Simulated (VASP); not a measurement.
Computed with PBEsol GGA, VASP's PBE PAW potentials (set 64) (plane waves; VASP).

The input files of a VASP run:

**KPOINTS**
```
Automatic
0
G
  8 8 8
```

### INCAR
```
SYSTEM = CeO2
PREC = Accurate
ENCUT = 600
EDIFF = 1E-7
NELM = 100
ALGO = Normal
LREAL = .FALSE.
LASPH = .TRUE.
ISMEAR = 0
SIGMA = 0.05
GGA = PS
LMAXMIX = 6
LWAVE = .FALSE.
LCHARG = .FALSE.
ISIF = 3
IBRION = 2
NSW = 40
EDIFFG = -0.01
PSTRESS = 50
```

POSCAR:
```
CeO2
1
    0.0000000000     2.6986538632     2.6986538632
    2.6986538632     0.0000000000     2.6986538632
    2.6986538632     2.6986538632     0.0000000000
Ce O
1 2
Direct
  0.0000000000   0.0000000000   0.0000000000
  0.2500000000   0.2500000000   0.2500000000
  0.7500000000   0.7500000000   0.7500000000
```

POTCAR, in this order: Ce O (PBE.64 set). Program: vasp_std.

Energy and stress use the plane-wave basis of the starting cell.

Problem. Predict the energy per atom (σ→0), volume per atom.

Solution. 
- energy per atom (σ→0): -9.178 eV/atom
- volume per atom: 12.79 Å^3/atom

**OSZICAR**
```
...
DAV:   7    -0.275345085369E+02   -0.62709E-04   -0.24189E-04  1496   0.105E-01    0.681E-02
DAV:   8    -0.275344810386E+02    0.27498E-04   -0.10518E-03  1400   0.290E-01    0.111E-02
DAV:   9    -0.275344892612E+02   -0.82226E-05   -0.88902E-05  1304   0.439E-02    0.142E-02
DAV:  10    -0.275344899743E+02   -0.71307E-06   -0.66372E-06  1144   0.162E-02    0.988E-03
DAV:  11    -0.275344903316E+02   -0.35739E-06   -0.15837E-06  1384   0.115E-02    0.258E-03
DAV:  12    -0.275344901943E+02    0.13731E-06   -0.12607E-07   888   0.304E-03    0.970E-04
DAV:  13    -0.275344901355E+02    0.58792E-07   -0.34419E-08   520   0.235E-03
   3 F= -.26337382E+02 E0= -.26337382E+02  d E =-.152311E-01
```

The compound is CeO2 in the fluorite structure. This run relaxes it under an external pressure of 5 GPa. F and E0 in the last line of OSZICAR are therefore enthalpies, with the pressure–volume term included; the energy per atom above leaves that term out. Symmetry was kept, so distortions that lower it aren't found. The run is not spin-polarised, so no magnetic state was tried.
